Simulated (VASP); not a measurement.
A convergence study with VASP on TiCo (CsCl type): a few settings are varied, all else stays as given below, so the limit is that of these other settings.

```
CoTi
1.0
    2.99000     0.00000     0.00000
    0.00000     2.99000     0.00000
    0.00000     0.00000     2.99000
Ti Co
1 1
Direct
  0.00000   0.00000   0.00000
  0.50000   0.50000   0.50000
```

The numbers are results of PBE GGA, VASP's PBE PAW potentials (set 64) (plane waves; VASP), not measurements. The last row used: 550 eV cut-off, 20×20×20 Γ-centred mesh, second-order Methfessel-Paxton smearing of 0.40 eV, potentials Ti_sv Co.

```json
[
 {"setting": "ISMEAR = -1, SIGMA = 0.01, 7×7×7 mesh", "E (eV/atom)": "-7.8010", "pressure (GPa)": "-3.56", "irreducible k-points": "20"},
 {"setting": "ISMEAR = -1, SIGMA = 0.2, 7×7×7 mesh", "E (eV/atom)": "-7.8185", "pressure (GPa)": "-2.58", "irreducible k-points": "20"},
 {"setting": "ISMEAR = 0, SIGMA = 0.01, 7×7×7 mesh", "E (eV/atom)": "-7.8008", "pressure (GPa)": "-3.54", "irreducible k-points": "20"},
 {"setting": "ISMEAR = 0, SIGMA = 0.2, 7×7×7 mesh", "E (eV/atom)": "-7.8049", "pressure (GPa)": "-3.28", "irreducible k-points": "20"},
 {"setting": "ISMEAR = 1, SIGMA = 0.01, 7×7×7 mesh", "E (eV/atom)": "-7.8007", "pressure (GPa)": "[?]", "irreducible k-points": "20"},
 {"setting": "ISMEAR = 1, SIGMA = 0.2, 7×7×7 mesh", "E (eV/atom)": "-7.8025", "pressure (GPa)": "-3.46", "irreducible k-points": "20"},
 {"setting": "ISMEAR = 2, SIGMA = 0.01, 7×7×7 mesh", "E (eV/atom)": "-7.8007", "pressure (GPa)": "-3.56", "irreducible k-points": "20"},
 {"setting": "ISMEAR = 2, SIGMA = 0.2, 7×7×7 mesh", "E (eV/atom)": "-7.8022", "pressure (GPa)": "-3.51", "irreducible k-points": "20"},
 {"setting": "ISMEAR = -1, SIGMA = 0.05, 14×14×14 mesh", "E (eV/atom)": "[?]", "pressure (GPa)": "-3.54", "irreducible k-points": "120"},
 {"setting": "ISMEAR = -1, SIGMA = 0.2, 14×14×14 mesh", "E (eV/atom)": "-7.8218", "pressure (GPa)": "-2.62", "irreducible k-points": "120"},
 {"setting": "ISMEAR = 0, SIGMA = 0.05, 14×14×14 mesh", "E (eV/atom)": "-7.8143", "pressure (GPa)": "-3.62", "irreducible k-points": "120"},
 {"setting": "ISMEAR = 0, SIGMA = 0.2, 14×14×14 mesh", "E (eV/atom)": "-7.8156", "pressure (GPa)": "-3.41", "irreducible k-points": "120"},
 {"setting": "ISMEAR = 1, SIGMA = 0.05, 14×14×14 mesh", "E (eV/atom)": "-7.8143", "pressure (GPa)": "-3.63", "irreducible k-points": "120"},
 {"setting": "ISMEAR = 1, SIGMA = 0.2, 14×14×14 mesh", "E (eV/atom)": "-7.8151", "pressure (GPa)": "-3.60", "irreducible k-points": "120"},
 {"setting": "ISMEAR = 2, SIGMA = 0.05, 14×14×14 mesh", "E (eV/atom)": "-7.8143", "pressure (GPa)": "-3.64", "irreducible k-points": "120"},
 {"setting": "ISMEAR = 2, SIGMA = 0.2, 14×14×14 mesh", "E (eV/atom)": "-7.8148", "pressure (GPa)": "-3.62", "irreducible k-points": "120"},
 {"setting": "ISMEAR = -1, SIGMA = 0.05, 20×20×20 mesh", "E (eV/atom)": "-7.8158", "pressure (GPa)": "-3.52", "irreducible k-points": "286"},
 {"setting": "ISMEAR = -1, SIGMA = 0.4, 20×20×20 mesh", "E (eV/atom)": "-7.8232", "pressure (GPa)": "0.55", "irreducible k-points": "286"},
 {"setting": "ISMEAR = 0, SIGMA = 0.05, 20×20×20 mesh", "E (eV/atom)": "-7.8159", "pressure (GPa)": "-3.59", "irreducible k-points": "286"},
 {"setting": "ISMEAR = 0, SIGMA = 0.4, 20×20×20 mesh", "E (eV/atom)": "-7.8189", "pressure (GPa)": "-2.95", "irreducible k-points": "286"},
 {"setting": "ISMEAR = 1, SIGMA = 0.05, 20×20×20 mesh", "E (eV/atom)": "-7.8160", "pressure (GPa)": "-3.60", "irreducible k-points": "286"},
 {"setting": "ISMEAR = 1, SIGMA = 0.4, 20×20×20 mesh", "E (eV/atom)": "-7.8156", "pressure (GPa)": "-3.53", "irreducible k-points": "286"},
 {"setting": "ISMEAR = 2, SIGMA = 0.05, 20×20×20 mesh", "E (eV/atom)": "-7.8160", "pressure (GPa)": "-3.60", "irreducible k-points": "286"},
 {"setting": "ISMEAR = 2, SIGMA = 0.4, 20×20×20 mesh", "E (eV/atom)": "-7.8155", "pressure (GPa)": "-3.56", "irreducible k-points": "286"}
]
```

**Question.** Some entries are withheld; supply them.

**Answer.** 
- ISMEAR = -1, SIGMA = 0.05, 14×14×14 mesh, E (eV/atom): -7.8149
- ISMEAR = 1, SIGMA = 0.01, 7×7×7 mesh, pressure (GPa): -3.57

VASP warned of too few bands at ISMEAR = -1, SIGMA = 0.2, 7×7×7 mesh; ISMEAR = -1, SIGMA = 0.2, 14×14×14 mesh; ISMEAR = -1, SIGMA = 0.4, 20×20×20 mesh; ISMEAR = 1, SIGMA = 0.4, 20×20×20 mesh.

Left out are rungs that failed or repeat a setting and relaxations that didn't move; long series are thinned to 24 rows.

The compound is TiCo in the CsCl type structure. The cell was not relaxed at this level. The run is not spin-polarised, so no magnetic state was tried. The electron count is odd and the run is not spin-polarised, which forces a metal.
